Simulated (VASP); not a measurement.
# Li8H3F5 (P1) in VASP: single point with PBEsol

Aim: the single point of Li8H3F5 with PBEsol.

Program: VASP 6.6.1. These are calculated values, not measurements. Logs are shortened: lines on timing, memory, paths and dates and some standing lists are left out, and cuts for length are marked.

### Step 1. The cell of the first run

The typed cell holds 64 atoms: a = 8.020 Å, b = 8.020 Å, c = 8.020 Å, α = 90.00°, β = 90.00°, γ = 90.00°.

### Step 2. Single point, PBEsol

Contents of INCAR:

```
  PREC = Accurate
  ENCUT = 520
  EDIFF = 1E-6
  ISMEAR = -1
  SIGMA = 0.05
  LREAL = Auto
  LASPH = T
  NELM = 100
  ALGO = Normal
  ISIF = 2
  LWAVE = F
  LCHARG = T
  GGA = PS
  LELF = T
  LVHAR = T
  NBANDS = 162
  ISYM = 0
```

Contents of KPOINTS:

```
Automatic mesh
0
Gamma
  1 1 1
  0.25 0.25 0.25
```

Contents of POSCAR:

```
Li8H3F5
1.0
    8.0196345086      0.0000000000      0.0000000000
    0.0000000000      8.0196345086      0.0000000000
    0.0000000000      0.0000000000      8.0196345086
H F Li
12 20 32
Direct
    0.2491890000      0.9989040000      0.9998850000
    0.2502080000      0.0001240000      0.4996740000
    0.2515000000      0.4998630000      0.4994750000
    0.7500850000      0.0001020000      0.4999640000
    0.7486250000      0.4995110000      0.4997560000
    0.5000120000      0.2490330000      0.5010040000
    0.0009710000      0.9982430000      0.2509530000
    0.0007880000      0.9995260000      0.7488080000
    0.4992600000      0.0005790000      0.7479200000
    0.5002760000      0.4988380000      0.7471570000
    0.2493580000      0.7521330000      0.2509870000
    0.7508820000      0.7510010000      0.2519260000
    0.2501060000      0.5000360000      0.9998540000
    0.7500130000      0.9997540000      0.9995310000
    0.7499200000      0.4998500000      0.9999170000
    0.9999850000      0.2496530000      0.0002860000
    0.9999940000      0.2503640000      0.4998290000
    0.9996870000      0.7492660000      0.9993640000
    0.0001620000      0.7489510000      0.5009960000
    0.4999560000      0.2496160000      0.9996910000
    0.5002940000      0.7498020000      0.9996310000
    0.4999190000      0.7503830000      0.4997830000
    0.0001920000      0.4997150000      0.2500230000
    0.9999330000      0.4996130000      0.7497840000
    0.5004070000      0.0001430000      0.2493130000
    0.5000560000      0.4999780000      0.2492270000
    0.2501550000      0.2499900000      0.2495250000
    0.2492520000      0.2499330000      0.7504100000
    0.2502150000      0.7494830000      0.7498610000
    0.7501960000      0.2497380000      0.2495670000
    0.7508130000      0.2494890000      0.7505240000
    0.7499090000      0.7499870000      0.7498840000
    0.9991700000      0.9984740000      0.0010500000
    0.0000930000      0.9982870000      0.4991160000
    0.9998550000      0.5001980000      0.0005220000
    0.9998470000      0.5005600000      0.4990740000
    0.5009280000      0.9990470000      0.0015730000
    0.5000880000      0.9981360000      0.4982640000
    0.5002040000      0.5003270000      0.0014680000
    0.5003510000      0.5015850000      0.4981010000
    0.2496680000      0.2499360000      0.9992240000
    0.2487380000      0.2490780000      0.5012350000
    0.2495800000      0.7495960000      0.9978940000
    0.2498020000      0.7504770000      0.5020920000
    0.7502320000      0.2493070000      0.9992790000
    0.7513490000      0.2492330000      0.5013850000
    0.7502180000      0.7502130000      0.9981760000
    0.7503380000      0.7502650000      0.5020430000
    0.2511420000      0.0012830000      0.2501520000
    0.2502380000      0.0005640000      0.7497810000
    0.2505030000      0.4980230000      0.2489460000
    0.2493920000      0.4989720000      0.7507260000
    0.7487540000      0.0014830000      0.2493290000
    0.7497030000      0.0006000000      0.7506230000
    0.7497640000      0.4980150000      0.2490760000
    0.7507200000      0.4988630000      0.7507250000
    0.0004300000      0.2503670000      0.2506330000
    0.0002840000      0.2501520000      0.7494930000
    0.0004610000      0.7488380000      0.2513360000
    0.0003380000      0.7489650000      0.7493250000
    0.4998670000      0.2497180000      0.2499990000
    0.4996960000      0.2494420000      0.7498470000
    0.4995910000      0.7502400000      0.2509590000
    0.4997040000      0.7499820000      0.7486420000
```

Potentials or basis: VASP PAW PBE potentials, release 64 (H, F, Li_sv).

On the command line:

```sh
$ cat potpaw_PBE.64/H/POTCAR potpaw_PBE.64/F/POTCAR potpaw_PBE.64/Li_sv/POTCAR > POTCAR
$ mpirun -np 1 vasp_std > vasp.out
```

OUTCAR:

```text
PREC = Accurate
   ENCUT = 520
   EDIFF = 1E-6
   ISMEAR = -1
   LREAL = Auto
   LASPH = T
   NELM = 100
   ISIF = 2
   GGA = PS
   ISYM = 0

 ion  position               nearest neighbor table
   1  0.249  0.999  1.000-
   2  0.250  0.000  0.500-
   3  0.252  0.500  0.499-
   4  0.750  0.000  0.500-
   5  0.749  0.500  0.500-
   6  0.500  0.249  0.501-
   7  0.001  0.998  0.251-
   8  0.001  1.000  0.749-
   9  0.499  0.001  0.748-
  10  0.500  0.499  0.747-
  11  0.249  0.752  0.251-
  12  0.751  0.751  0.252-
  13  0.250  0.500  1.000-  51 2.00  52 2.00  43 2.00  41 2.01  39 2.01  35 2.01
  14  0.750  1.000  1.000-  54 2.00  37 2.00  33 2.00  47 2.00  45 2.00  53 2.00
  15  0.750  0.500  1.000-  55 2.00  56 2.00  39 2.00  35 2.00  47 2.01  45 2.01
  16  1.000  0.250  0.000-  41 2.00  45 2.00  57 2.01  35 2.01  58 2.01  33 2.01
  17  1.000  0.250  0.500-  46 1.99  42 1.99  57 2.00  58 2.00  36 2.01  34 2.02
  18  1.000  0.749  0.999-  35 2.00  33 2.00  47 2.00  43 2.00  60 2.01  59 2.02
[... 12 lines left out ...]
  31  0.751  0.249  0.751-  45 1.99  54 2.00  46 2.00  56 2.00  58 2.00  62 2.01
  32  0.750  0.750  0.750-  48 1.99  47 1.99  64 2.01  60 2.01  54 2.01  56 2.01
  33  0.999  0.998  0.001-  14 2.00  18 2.00  16 2.01
  34  0.000  0.998  0.499-  19 2.00  17 2.02
  35  1.000  0.500  0.001-  18 2.00  23 2.00  15 2.00  13 2.01  16 2.01  24 2.01
  36  1.000  0.501  0.499-  19 1.99  23 2.00  17 2.01  24 2.01
  37  0.501  0.999  0.002-  25 1.99  14 2.00  21 2.00  20 2.01
  38  0.500  0.998  0.498-  22 1.99  25 2.00
  39  0.500  0.500  0.001-  26 1.99  21 2.00  15 2.00  13 2.01  20 2.01
  40  0.500  0.502  0.498-  22 2.00  26 2.00
  41  0.250  0.250  0.999-  28 2.00  16 2.00  13 2.01  20 2.01  27 2.01
  42  0.249  0.249  0.501-  17 1.99  28 2.00  27 2.02
  43  0.250  0.750  0.998-  29 1.99  13 2.00  18 2.00  21 2.01
  44  0.250  0.750  0.502-  29 1.99  19 2.00  22 2.01
  45  0.750  0.249  0.999-  31 1.99  14 2.00  16 2.00  20 2.01  30 2.01  15 2.01
  46  0.751  0.249  0.501-  17 1.99  31 2.00  30 2.02
  47  0.750  0.750  0.998-  32 1.99  18 2.00  14 2.00  21 2.00  15 2.01
  48  0.750  0.750  0.502-  32 1.99  19 2.00  22 2.01
  49  0.251  0.001  0.250-  27 1.99  25 2.00
  50  0.250  0.001  0.750-  28 2.00  29 2.01
  51  0.251  0.498  0.249-  27 1.99  13 2.00  26 2.00  23 2.01
  52  0.249  0.499  0.751-  28 2.00  13 2.00  24 2.00  29 2.01
  53  0.749  0.001  0.249-  30 1.99  25 1.99  14 2.00
  54  0.750  0.001  0.751-  31 2.00  14 2.00  32 2.01
  55  0.750  0.498  0.249-  30 1.99  15 2.00  26 2.00  23 2.01
  56  0.751  0.499  0.751-  15 2.00  24 2.00  31 2.00  32 2.01
  57  0.000  0.250  0.251-  17 2.00  23 2.00  27 2.00  30 2.01  16 2.01
  58  0.000  0.250  0.749-  28 2.00  24 2.00  31 2.00  17 2.00  16 2.01
  59  0.000  0.749  0.251-  23 2.00  19 2.00  18 2.02
  60  0.000  0.749  0.749-  19 1.99  24 2.00  29 2.00  18 2.01  32 2.01
  61  0.500  0.250  0.250-  25 2.00  27 2.00  26 2.01  20 2.01  30 2.01
  62  0.500  0.249  0.750-  20 2.00  28 2.01  31 2.01
  63  0.500  0.750  0.251-  22 2.00  25 2.00  26 2.01  21 2.02
  64  0.500  0.750  0.749-  22 2.00  29 2.00  32 2.01  21 2.01

IMPORTANT INFORMATION: All symmetrisations will be switched off!
NOSYMM: (Re-)initialisation of all symmetry stuff for point group C_1.

----------------------------------------------------------------------------------------

                                     Primitive cell

  volume of cell :     515.7791

  direct lattice vectors                    reciprocal lattice vectors
     8.019634509  0.000000000  0.000000000     0.124693962  0.000000000  0.000000000
     0.000000000  8.019634509  0.000000000     0.000000000  0.124693962  0.000000000
     0.000000000  0.000000000  8.019634509     0.000000000  0.000000000  0.124693962

  length of vectors
     8.019634509  8.019634509  8.019634509     0.124693962  0.124693962  0.124693962

  position of ions in fractional coordinates (direct lattice)
     0.249189000  0.998904000  0.999885000
     0.250208000  0.000124000  0.499674000
     0.251500000  0.499863000  0.499475000
     0.750085000  0.000102000  0.499964000
     0.748625000  0.499511000  0.499756000
     0.500012000  0.249033000  0.501004000
[... 56 lines left out ...]
     0.499591000  0.750240000  0.250959000
     0.499704000  0.749982000  0.748642000

  ion indices of the primitive-cell ions
   primitive index   ion index
                 1           1
                 2           2
                 3           3
                 4           4
                 5           5
                 6           6
[... 56 lines left out ...]
                63          63
                64          64

----------------------------------------------------------------------------------------

 KPOINTS: Automatic mesh

Automatic generation of k-mesh.
 Grid dimensions read from file:
 generate k-points for:    1    1    1

 Generating k-lattice:

  Cartesian coordinates                     Fractional coordinates (reciprocal lattice)
     0.124693962  0.000000000  0.000000000     1.000000000  0.000000000  0.000000000
     0.000000000  0.124693962  0.000000000     0.000000000  1.000000000  0.000000000
     0.000000000  0.000000000  0.124693962     0.000000000  0.000000000  1.000000000

  Length of vectors
     0.124693962  0.124693962  0.124693962

  Shift w.r.t. Gamma in fractional coordinates (k-lattice)
     0.250000000  0.250000000  0.250000000

 Subroutine IBZKPT returns following result:
 ===========================================

 Found      4 irreducible k-points:

 Following reciprocal coordinates:
            Coordinates               Weight
  0.250000  0.250000  0.250000      2.000000
 -0.250000  0.250000  0.250000      2.000000
 -0.250000 -0.250000  0.250000      2.000000
  0.250000 -0.250000  0.250000      2.000000
   k-points           NKPTS =      4   k-points in BZ     NKDIM =      4   number of bands    NBANDS=    162
   number of dos      NEDOS =    301   number of ions     NIONS =     64
   total plane-waves  NPLWV = 216000
   dimension x,y,z NGX =    60 NGY =   60 NGZ =   60
   dimension x,y,z NGXF=   120 NGYF=  120 NGZF=  120
   ions per type =              12  20  32
   NGX,Y,Z   is equivalent  to a cutoff of  12.44, 12.44, 12.44 a.u.
   NGXF,Y,Z  is equivalent  to a cutoff of  24.88, 24.88, 24.88 a.u.
 SYSTEM =  unknown system
   PREC   = accura    normal or accurate (medium, high low for compatibility)
   ISTART =      0    job   : 0-new  1-cont  2-samecut
   ICHARG =      2    charge: 1-file 2-atom 10-const
   ISPIN  =      1    spin polarized calculation?
   LNONCOLLINEAR =      F non collinear calculations
   LSORBIT =      F    spin-orbit coupling
   LASPH  =      T    aspherical Exc in radial PAW
   ENCUT  =  520.0 eV  38.22 Ry    6.18 a.u.  14.91 14.91 14.91*2*pi/ulx,y,z
   NELM   =    100;   NELMIN=  2; NELMDL= -5     # of ELM steps
   EDIFF  = 0.1E-05   stopping-criterion for ELM
   LREAL  =      T    real-space projection
   EDIFFG = 0.1E-04   stopping-criterion for IOM
   NSW    =      0    number of steps for IOM
   IBRION =     -1    ionic relax: 0-MD 1-quasi-New 2-CG
   NFREE  =      0    steps in history (QN), initial steepest desc. (CG)
   ISIF   =      2    stress and relaxation
   ISYM   =      0    0-nonsym 1-usesym 2-fastsym
   POTIM  = 0.5000    time-step for ionic-motion
   TEBEG  =    0.0;   TEEND  =   0.0 temperature during run
   PSTRESS=    0.0 pullay stress
   NELECT =     248.0000    total number of electrons
   NUPDOWN=      -1.0000    fix difference up-down
   EMIN   =  10.00;   EMAX   =-10.00  energy-range for DOS
   EFERMI =   0.00;   METHOD = LEGACY
   ISMEAR =    -1;   SIGMA  =   0.05  broadening in eV -4-tet -1-fermi 0-gaus
   EFERMI_NEDOS =   21; number of points for ismear=-14 and -15
   IALGO  =     38    algorithm
   IMIX   =      4    mixing-type and parameters
     AMIX     =   0.40;   BMIX     =  1.00
     AMIX_MAG =   1.60;   BMIX_MAG =  1.00
  volume/ion in A,a.u.               =       8.06        54.39
  Fermi-wavevector in a.u.,A,eV,Ry     =   1.282540  2.423649 22.380333  1.644908
  Thomas-Fermi vector in A             =   2.414845
   LORBIT       =      0    0 simple, 1 ext, 2 COOP (PROOUT), +10 PAW based schemes
   GGA     = PS    functional components
   LHFCALC =     F    Hartree Fock is set to
   AEXX    =    0.0000 exact exchange contribution
   IVDW    =     0    specifies the selected vdW correction
   LEPSILON=     F    determine dielectric tensor
   LRPA    =     F    only Hartree local field effects (RPA)
 non-spin polarized calculation
  energy-cutoff  :      520.00
  volume of cell :      515.78
 maximum number of plane-waves:     13895
   NGX = 29   NGY = 29   NGZ = 29

 number of electron     247.9999464 magnetization

 Free energy of the ion-electron system (eV)
  ---------------------------------------------------
  ext. energy  EPLUGINS =         0.00000000
  ---------------------------------------------------
  free energy    TOTEN  =      -269.39031072 eV

  energy without entropy =     -269.39031072  energy(sigma->0) =     -269.39031072

 E-fermi :   2.3106     XC(G=0):  -9.6425

 val. band max:        1.0694589016   @ k =   0.2500   0.2500   0.2500
 cond. band min:       6.7007413247   @ k =   0.2500  -0.2500   0.2500
 fundamental gap:      5.6312824231
 Fermi energy:         2.3106429982

 k-point     1 :       0.2500    0.2500    0.2500
  band No.  band energies     occupation
      1     -42.1704      2.00000
      2     -42.1505      2.00000
      3     -42.1319      2.00000
      4     -42.1207      2.00000
      5     -42.1150      2.00000
      6     -42.1129      2.00000
[... 545 lines left out ...]
    135       8.1908      0.00000
    136       8.3198      0.00000
 [bands above 136 left out]

------------------------ aborting loop because EDIFF is reached ----------------------------------------

  FORCE on cell =-STRESS in cart. coord.  units (eV):
  Direction    XX          YY          ZZ          XY          YZ          ZX
  --------------------------------------------------------------------------------------
  -------------------------------------------------------------------------------------
  Total       -0.9337115     -0.7528780     -0.8679056      0.0074489      0.0402977      0.0535520
  in kB       -2.9004110     -2.3386836     -2.6959967      0.0231387      0.1251777      0.1663498
  external PRESSURE =      -2.6450304 kB  Pullay stress =       0.0000000 kB

 VOLUME and BASIS-vectors are now :
 -----------------------------------------------------------------------------
  energy-cutoff  :      520.00
  volume of cell :      515.78
      direct lattice vectors                 reciprocal lattice vectors
     8.019634509  0.000000000  0.000000000     0.124693962  0.000000000  0.000000000
     0.000000000  8.019634509  0.000000000     0.000000000  0.124693962  0.000000000
     0.000000000  0.000000000  8.019634509     0.000000000  0.000000000  0.124693962

 POSITION                                       TOTAL-FORCE (eV/Angst)
 -----------------------------------------------------------------------------------
      1.99840      8.01084      8.01871         0.001705      0.002058     -0.001201
      2.00658      0.00099      4.00720        -0.003548     -0.000120      0.001514
      2.01694      4.00872      4.00561         0.001332     -0.001998      0.003221
      6.01541      0.00082      4.00953         0.001429     -0.000318     -0.000334
      6.00370      4.00590      4.00786        -0.001197      0.003294      0.000460
      4.00991      1.99715      4.01787        -0.000318      0.003220      0.000909
[... 56 lines left out ...]
      4.00654      6.01665      2.01260        -0.000894      0.002674      0.006279
      4.00744      6.01458      6.00384        -0.001194     -0.003981     -0.008412
 -----------------------------------------------------------------------------------
    total drift:                                0.010329     -0.049408     -0.018908

  FREE ENERGIE OF THE ION-ELECTRON SYSTEM (eV)
  ---------------------------------------------------
  free  energy   TOTEN  =      -269.3903107213 eV

  energy  without entropy=     -269.3903107212  energy(sigma->0) =     -269.39031072
```

Wall time 13 min (1 thread of AMD EPYC 7R13, shared host); peak memory 0.56 GiB.

What came out:

| Property | Result |
| --- | --- |
| Free energy | -269.3903 eV |
| Largest force | 0.009 eV/Å |
| Band gap on the k mesh | 5.63 eV (least direct gap 5.65 eV) |

Forces in eV/Å, atoms in the order of the input:
```
H    0.002  0.002 -0.001
H   -0.004  0.000  0.002
H    0.001 -0.002  0.003
H    0.001  0.000  0.000
H   -0.001  0.003  0.000
H    0.000  0.003  0.001
H    0.000  0.001  0.003
H    0.001  0.000 -0.001
H   -0.001  0.000 -0.001
H   -0.004  0.002 -0.002
H    0.001 -0.003  0.000
H    0.000  0.002  0.001
F    0.002 -0.002  0.000
F   -0.001 -0.002 -0.001
F   -0.001  0.000 -0.001
F    0.000 -0.001  0.001
F    0.006  0.003  0.001
F    0.000 -0.004 -0.002
F    0.001  0.001 -0.002
F   -0.002  0.000 -0.002
F    0.000  0.000 -0.002
F    0.000  0.001 -0.001
F    0.001  0.002  0.000
F    0.002  0.000 -0.003
F   -0.001  0.001 -0.001
F   -0.001  0.002 -0.003
F    0.001 -0.001  0.003
F   -0.004  0.000  0.000
F   -0.001 -0.002 -0.002
F    0.000 -0.002  0.001
F    0.002 -0.002  0.001
F   -0.003 -0.001  0.000
Li  -0.003 -0.002  0.000
Li  -0.001 -0.004  0.001
Li  -0.001  0.002  0.003
Li   0.005  0.004 -0.005
Li  -0.001 -0.002  0.004
Li   0.002  0.000 -0.007
Li   0.001  0.005  0.004
Li  -0.007  0.001  0.001
Li  -0.003 -0.003 -0.006
Li   0.001  0.006  0.004
Li   0.000  0.004  0.002
Li   0.000 -0.004 -0.001
Li   0.002 -0.001 -0.003
Li   0.000 -0.007  0.002
Li   0.001  0.000 -0.001
Li   0.000  0.005  0.000
Li   0.006  0.004  0.001
Li   0.000  0.005 -0.001
Li   0.001  0.002  0.004
Li  -0.001 -0.007 -0.002
Li  -0.002 -0.002  0.001
Li   0.001  0.003  0.002
Li  -0.002  0.002 -0.001
Li   0.001 -0.005  0.004
Li   0.005  0.000  0.005
Li   0.004  0.000 -0.003
Li   0.001 -0.002  0.006
Li   0.002 -0.003 -0.004
Li  -0.002 -0.002  0.003
Li  -0.004  0.002 -0.003
Li  -0.001  0.003  0.006
Li  -0.001 -0.004 -0.008
```

Caveat: the k points lie up to 0.78 Å⁻¹ apart; the cutoff is under 1.25 times the usual one of these potentials, so pressure, stress and relaxed cells hold a basis-set (Pulay) error; the PAW data sets were made with another functional, which shifts forces and pressure a little; a shifted mesh leaves out Γ, where band edges can lie. A k mesh can miss the band edges.
